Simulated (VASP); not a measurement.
# TlSi31 (a cell with a defect) in VASP: single point with HSE06

Aim: the single point of TlSi31 (a cell with a defect) with HSE06.

Program: VASP 6.6.1. These are calculated values, not measurements. Logs are shortened: lines on timing, memory, paths and dates and some standing lists are left out, and cuts for length are marked.

## Step 1: The cell of the first run

The cell holds a defect, 32 atoms: a = 9.400 Å, b = 9.400 Å, c = 9.400 Å, α = 109.47°, β = 109.47°, γ = 109.47°.

## Step 2: Single point, HSE06

Input file POSCAR:

```
TlSi31
1.0
   -5.4271200000      5.4271200000      5.4271200000
    5.4271200000     -5.4271200000      5.4271200000
    5.4271200000      5.4271200000     -5.4271200000
Tl Si
1 31
Direct
    0.7500000000      0.7500000000      0.7500000000
    0.0008729985      0.0008729985      0.2552148059
    0.2500000000      0.2500000000      0.7500000000
    0.4956581926      0.4956581926      0.2447851941
    0.0008729985      0.2552148059      0.0008729985
    0.2447851941      0.4956581926      0.4956581926
    0.4991270015      0.7500000000      0.0043418074
    0.7500000000      0.0043418074      0.4991270015
    0.2500000000      0.7500000000      0.2500000000
    0.4991270015      0.0043418074      0.7500000000
    0.7500000000      0.2500000000      0.2500000000
    0.0043418074      0.4991270015      0.7500000000
    0.4956581926      0.2447851941      0.4956581926
    0.7500000000      0.4991270015      0.0043418074
    0.0043418074      0.7500000000      0.4991270015
    0.2552148059      0.0008729985      0.0008729985
    0.4828210006      0.4828210006      0.4828210006
    0.7500000000      0.7500000000      0.0171789994
    0.0012498406      0.0012498406      0.5035081292
    0.2477417114      0.2477417114     -0.0035081292
    0.7500000000      0.0171789994      0.7500000000
   -0.0035081292      0.2477417114      0.2477417114
    0.2522582886      0.4987501594      0.7500000000
    0.4987501594      0.7500000000      0.2522582886
    0.0012498406      0.5035081292      0.0012498406
    0.2522582886      0.7500000000      0.4987501594
    0.5035081292      0.0012498406      0.0012498406
    0.7500000000      0.2522582886      0.4987501594
    0.2477417114     -0.0035081292      0.2477417114
    0.4987501594      0.2522582886      0.7500000000
    0.7500000000      0.4987501594      0.2522582886
    0.0171789994      0.7500000000      0.7500000000
```

Input file INCAR.step1:

```
SYSTEM = TlSi31
  PREC = Accurate
  ENCUT = 520
  EDIFF = 1E-5
  ISMEAR = 0
  SIGMA = 0.01
  LREAL = Auto
  LASPH = .TRUE.
  NELM = 80
  ALGO = Normal
  ISIF = 2
  LWAVE = .TRUE.
  GGA = PE
  NELECT = 138.0
  NBANDS = 90
  LUSENCCL = .FALSE.
```

Input file INCAR.step2:

```
SYSTEM = TlSi31
  PREC = Accurate
  ENCUT = 520
  EDIFF = 1E-7
  ISMEAR = 0
  SIGMA = 0.01
  LREAL = Auto
  LASPH = .TRUE.
  NELM = 80
  ALGO = Normal
  ISIF = 2
  LWAVE = .FALSE.
  LCHARG = .TRUE.
  GGA = PE
  LHFCALC = .TRUE.
  HFSCREEN = 0.2079
  PRECFOCK = Fast
  LELF = .TRUE.
  LVHAR = .TRUE.
  ISTART = 1
  NELECT = 138.0
  NBANDS = 90
  LUSENCCL = .FALSE.
```

Input file KPOINTS:

```
regular mesh
0
G
  2 2 2
  0 0 0
```

Potentials or basis: VASP PAW PBE potentials, release 64 (Tl_d, Si).

The run is started by

```sh
cat potpaw_PBE.64/Tl_d/POTCAR potpaw_PBE.64/Si/POTCAR > POTCAR
cp INCAR.step1 INCAR
mpirun -np 1 vasp_std > vasp.out
cp INCAR.step2 INCAR
mpirun -np 1 vasp_std > vasp.out
```

OUTCAR:

```text
SYSTEM = TlSi31
   PREC = Accurate
   ENCUT = 520
   EDIFF = 1E-7
   ISMEAR = 0
   LREAL = Auto
   LASPH = .TRUE.
   NELM = 80
   ISIF = 2
   GGA = PE
   LHFCALC = .TRUE.
   HFSCREEN = 0.2079
   PRECFOCK = Fast
   ISTART = 1
   NELECT = 138.0

 ion  position               nearest neighbor table
   1  0.750  0.750  0.750-  17 2.51  18 2.51  21 2.51  32 2.51
   2  0.001  0.001  0.255-  18 2.32  19 2.33  22 2.36  29 2.36
   3  0.250  0.250  0.750-  19 2.33  23 2.33  30 2.33  20 2.33
   4  0.496  0.496  0.245-  17 2.32  20 2.33  24 2.36  31 2.36
   5  0.001  0.255  0.001-  21 2.32  25 2.33  22 2.36  20 2.36
   6  0.245  0.496  0.496-  17 2.32  22 2.33  23 2.36  26 2.36
[... 24 lines left out ...]
  31  0.750  0.499  0.252-  11 2.33  14 2.33   4 2.36  15 2.36
  32  0.017  0.750  0.750-  12 2.32  15 2.32  16 2.32   1 2.51

  LATTYP: Found a body centered cubic cell.
 ALAT       =    10.8542400000

  Lattice vectors:

 A1 = (  -5.4271200000,   5.4271200000,   5.4271200000)
 A2 = (   5.4271200000,  -5.4271200000,   5.4271200000)
 A3 = (   5.4271200000,   5.4271200000,  -5.4271200000)

Analysis of symmetry for initial positions (statically):
=====================================================================
 Subroutine PRICEL returns:
 Original cell was already a primitive cell.

 Routine SETGRP: Setting up the symmetry group for a
 body centered cubic supercell.

 Subroutine GETGRP returns: Found 24 space group operations
 (whereof  6 operations were pure point group operations)
 out of a pool of 48 trial point group operations.

The static configuration has the point symmetry C_3v.
 The point group associated with its full space group is T_d .

Analysis of symmetry for dynamics (positions and initial velocities):
=====================================================================
 Subroutine PRICEL returns:
 Original cell was already a primitive cell.

 Routine SETGRP: Setting up the symmetry group for a
 body centered cubic supercell.

 Subroutine GETGRP returns: Found 24 space group operations
 (whereof  6 operations were pure point group operations)
 out of a pool of 48 trial point group operations.

The dynamic configuration has the point symmetry C_3v.
 The point group associated with its full space group is T_d .

 Subroutine INISYM returns: Found 24 space group operations
 (whereof  6 operations are pure point group operations),
 and found     1 'primitive' translations

----------------------------------------------------------------------------------------

                                     Primitive cell

  volume of cell :     639.3936

  direct lattice vectors                    reciprocal lattice vectors
    -5.427120000  5.427120000  5.427120000     0.000000000  0.092129896  0.092129896
     5.427120000 -5.427120000  5.427120000     0.092129896  0.000000000  0.092129896
     5.427120000  5.427120000 -5.427120000     0.092129896  0.092129896  0.000000000

  length of vectors
     9.400047579  9.400047579  9.400047579     0.130291348  0.130291348  0.130291348

  position of ions in fractional coordinates (direct lattice)
     0.750000000  0.750000000  0.750000000
     0.000872999  0.000872999  0.255214806
     0.250000000  0.250000000  0.750000000
     0.495658193  0.495658193  0.244785194
     0.000872999  0.255214806  0.000872999
     0.244785194  0.495658193  0.495658193
[... 24 lines left out ...]
     0.750000000  0.498750159  0.252258289
     0.017178999  0.750000000  0.750000000

  ion indices of the primitive-cell ions
   primitive index   ion index
                 1           1
                 2           2
                 3           3
                 4           4
                 5           5
                 6           6
[... 24 lines left out ...]
                31          31
                32          32

----------------------------------------------------------------------------------------

 KPOINTS: regular mesh

Automatic generation of k-mesh.
 Grid dimensions read from file:
 generate k-points for:    2    2    2

 Generating k-lattice:

  Cartesian coordinates                     Fractional coordinates (reciprocal lattice)
     0.000000000  0.046064948  0.046064948     0.500000000  0.000000000  0.000000000
     0.046064948  0.000000000  0.046064948     0.000000000  0.500000000  0.000000000
     0.046064948  0.046064948  0.000000000     0.000000000  0.000000000  0.500000000

  Length of vectors
     0.065145674  0.065145674  0.065145674

  Shift w.r.t. Gamma in fractional coordinates (k-lattice)
     0.000000000  0.000000000  0.000000000

 Subroutine IBZKPT returns following result:
 ===========================================

 Found      3 irreducible k-points:

 Following reciprocal coordinates:
            Coordinates               Weight
  0.000000  0.000000  0.000000      1.000000
  0.500000  0.000000  0.000000      6.000000
  0.500000  0.500000  0.500000      1.000000
   k-points           NKPTS =      3   k-points in BZ     NKDIM =      8   number of bands    NBANDS=     90
   number of dos      NEDOS =    301   number of ions     NIONS =     32
   total plane-waves  NPLWV = 343000
   dimension x,y,z NGX =    70 NGY =   70 NGZ =   70
   dimension x,y,z NGXF=   140 NGYF=  140 NGZF=  140
   ions per type =               1  31
   NGX,Y,Z   is equivalent  to a cutoff of  12.38, 12.38, 12.38 a.u.
   NGXF,Y,Z  is equivalent  to a cutoff of  24.76, 24.76, 24.76 a.u.
 SYSTEM =  TlSi31
   PREC   = accura    normal or accurate (medium, high low for compatibility)
   ISTART =      1    job   : 0-new  1-cont  2-samecut
   ICHARG =      0    charge: 1-file 2-atom 10-const
   ISPIN  =      1    spin polarized calculation?
   LNONCOLLINEAR =      F non collinear calculations
   LSORBIT =      F    spin-orbit coupling
   LASPH  =      T    aspherical Exc in radial PAW
   ENCUT  =  520.0 eV  38.22 Ry    6.18 a.u.  17.48 17.48 17.48*2*pi/ulx,y,z
   NELM   =     80;   NELMIN=  2; NELMDL=  0     # of ELM steps
   EDIFF  = 0.1E-06   stopping-criterion for ELM
   LREAL  =      T    real-space projection
   EDIFFG = 0.1E-05   stopping-criterion for IOM
   NSW    =      0    number of steps for IOM
   IBRION =     -1    ionic relax: 0-MD 1-quasi-New 2-CG
   NFREE  =      0    steps in history (QN), initial steepest desc. (CG)
   ISIF   =      2    stress and relaxation
   ISYM   =      3    0-nonsym 1-usesym 2-fastsym
   POTIM  = 0.5000    time-step for ionic-motion
   TEBEG  =    0.0;   TEEND  =   0.0 temperature during run
   PSTRESS=    0.0 pullay stress
   NELECT =     138.0000    total number of electrons
   NUPDOWN=      -1.0000    fix difference up-down
   EMIN   =  10.00;   EMAX   =-10.00  energy-range for DOS
   EFERMI =   0.00;   METHOD = LEGACY
   ISMEAR =     0;   SIGMA  =   0.01  broadening in eV -4-tet -1-fermi 0-gaus
   EFERMI_NEDOS =   21; number of points for ismear=-14 and -15
   IALGO  =     38    algorithm
   IMIX   =      1    mixing-type and parameters
     AMIX     =   0.40;   BMIX     =  1.00
     AMIX_MAG =   1.60;   BMIX_MAG =  1.00
  volume/ion in A,a.u.               =      19.98       134.84
  Fermi-wavevector in a.u.,A,eV,Ry     =   0.982001  1.855712 13.120442  0.964325
  Thomas-Fermi vector in A             =   2.113050
   LORBIT       =      0    0 simple, 1 ext, 2 COOP (PROOUT), +10 PAW based schemes
   GGA     = PE    functional components
   LHFCALC =     T    Hartree Fock is set to
   PRECFOCK=fast      Normal, Fast or Accurate (Low or Medium for compatibility)
   ENCUT4O =  -1.0   cutoff for four orbital integrals eV
   NKREDX  =     1    reduce k-point grid by
   NKREDY  =     1    reduce k-point grid by
   NKREDZ  =     1    reduce k-point grid by
   AEXX    =    0.2500 exact exchange contribution
   HFSCREEN=    0.2079 screening length (either q_TF or 0.3 A-1)
   HFSCREENC=   0.2079 screening length for correlation (either q_TF or 0.3 A-1)
   ENCUTFOCK=  -1.0 apply spherical cutoff to Coloumb kernel
   IVDW    =     0    specifies the selected vdW correction
   LEPSILON=     F    determine dielectric tensor
   LRPA    =     F    only Hartree local field effects (RPA)
 non-spin polarized calculation
 Gauss-broadening in eV      SIGMA  =   0.01
  energy-cutoff  :      520.00
  volume of cell :      639.39
 maximum number of plane-waves:     17309
 NGX is ok and might be reduce to    70
  NGX = 36; NGY = 36; NGZ = 36

 number of electron     137.9999998 magnetization

 Free energy of the ion-electron system (eV)
  ---------------------------------------------------
  ext. energy  EPLUGINS =         0.00000000
  ---------------------------------------------------
  free energy    TOTEN  =      -188.84887614 eV

  energy without entropy =     -188.84887614  energy(sigma->0) =     -188.84887614

 E-fermi :   6.0087     XC(G=0):  -7.9413

 val. band max:        5.9467391460   @ k =   0.0000   0.0000   0.0000
 cond. band min:       6.8030871962   @ k =   0.0000   0.0000   0.0000
 fundamental gap:      0.8563480501
 Fermi energy:         6.0086891371

 k-point     1 :       0.0000    0.0000    0.0000
  band No.  band energies     occupation
      1      -7.7588      2.00000
      2      -7.0126      2.00000
      3      -7.0126      2.00000
      4      -7.0125      2.00000
      5      -6.6590      2.00000
      6      -6.6590      2.00000
[... 73 lines left out ...]
     80       8.7799      0.00000
     81       8.7799      0.00000

 k-point     2 :       0.5000    0.0000    0.0000
  band No.  band energies     occupation
      1      -7.2567      2.00000
      2      -7.1469      2.00000
      3      -7.0236      2.00000
      4      -6.9646      2.00000
      5      -6.9368      2.00000
      6      -6.6600      2.00000
[... 73 lines left out ...]
     80       8.9295      0.00000
     81       8.9477      0.00000

 k-point     3 :       0.5000    0.5000    0.5000
  band No.  band energies     occupation
      1      -7.0338      2.00000
      2      -7.0338      2.00000
      3      -7.0338      2.00000
      4      -6.7343      2.00000
      5      -6.7343      2.00000
      6      -6.5572      2.00000
[... 73 lines left out ...]
     80       9.3940      0.00000
     81       9.3940      0.00000
 [bands above 81 left out]

------------------------ aborting loop because EDIFF is reached ----------------------------------------

  FORCE on cell =-STRESS in cart. coord.  units (eV):
  Direction    XX          YY          ZZ          XY          YZ          ZX
  --------------------------------------------------------------------------------------
  -------------------------------------------------------------------------------------
  Total       19.3249920     19.3249920     19.3249920     -0.0000000      0.0000000      0.0000000
  in kB       48.4241092     48.4241092     48.4241092     -0.0000000      0.0000000      0.0000000
  external PRESSURE =      48.4241092 kB  Pullay stress =       0.0000000 kB

 VOLUME and BASIS-vectors are now :
 -----------------------------------------------------------------------------
  energy-cutoff  :      520.00
  volume of cell :      639.39
      direct lattice vectors                 reciprocal lattice vectors
    -5.427120000  5.427120000  5.427120000     0.000000000  0.092129896  0.092129896
     5.427120000 -5.427120000  5.427120000     0.092129896  0.000000000  0.092129896
     5.427120000  5.427120000 -5.427120000     0.092129896  0.092129896  0.000000000

 POSITION                                       TOTAL-FORCE (eV/Angst)
 -----------------------------------------------------------------------------------
      4.07034      4.07034      4.07034        -0.000000     -0.000000      0.000000
      1.38508      1.38508     -1.37561        -0.019324     -0.019324     -0.010418
      4.07034      4.07034     -1.35678        -0.000000     -0.000000      0.000000
      1.32848      1.32848      4.05151         0.019324      0.019324     -0.010418
      1.38508     -1.37561      1.38508        -0.019324     -0.010418     -0.019324
      4.05151      1.32848      1.32848        -0.010418      0.019324      0.019324
[... 24 lines left out ...]
      0.00547      2.73260      5.40808        -0.021173      0.007066     -0.007066
      8.04745      0.09323      0.09323        -0.042618      0.042618      0.042618
 -----------------------------------------------------------------------------------
    total drift:                               -0.000143     -0.000054     -0.000101

  FREE ENERGIE OF THE ION-ELECTRON SYSTEM (eV)
  ---------------------------------------------------
  free  energy   TOTEN  =      -188.8488761397 eV

  energy  without entropy=     -188.8488761397  energy(sigma->0) =     -188.84887614
```

Wall time 18 min (1 × NVIDIA H100 80GB with 1 thread of AMD EPYC 7R13 (Zen 3), shared host); peak memory 1.6 GiB.

What came out:

* Free energy: -188.8489 eV
* Largest force: 0.074 eV/Å

Forces on the atoms (eV/Å):
```
Tl   0.000  0.000  0.000
Si  -0.019 -0.019 -0.010
Si   0.000  0.000  0.000
Si   0.019  0.019 -0.010
Si  -0.019 -0.010 -0.019
Si  -0.010  0.019  0.019
Si  -0.019  0.010  0.019
Si   0.010  0.019 -0.019
Si   0.000  0.000  0.000
Si  -0.019  0.019  0.010
Si   0.000  0.000  0.000
Si   0.019 -0.019  0.010
Si   0.019 -0.010  0.019
Si   0.010 -0.019  0.019
Si   0.019  0.010 -0.019
Si  -0.010 -0.019 -0.019
Si  -0.043 -0.043 -0.043
Si   0.043  0.043 -0.043
Si   0.007  0.007  0.021
Si  -0.007 -0.007  0.021
Si   0.043 -0.043  0.043
Si   0.021 -0.007 -0.007
Si  -0.007  0.007 -0.021
Si   0.007 -0.021 -0.007
Si   0.007  0.021  0.007
Si  -0.007 -0.021  0.007
Si   0.021  0.007  0.007
Si  -0.021 -0.007  0.007
Si  -0.007  0.021 -0.007
Si   0.007 -0.007 -0.021
Si  -0.021  0.007 -0.007
Si  -0.043  0.043  0.043
```

Caveat: the cell carries a net charge on a neutralising background, which shifts energy and pressure; the cell is charged against a uniform background, so pressure and absolute levels hang on convention; the PAW data sets were made with another functional, which shifts forces and pressure a little; spin-orbit coupling is left out, which moves the levels of the heavy elements.
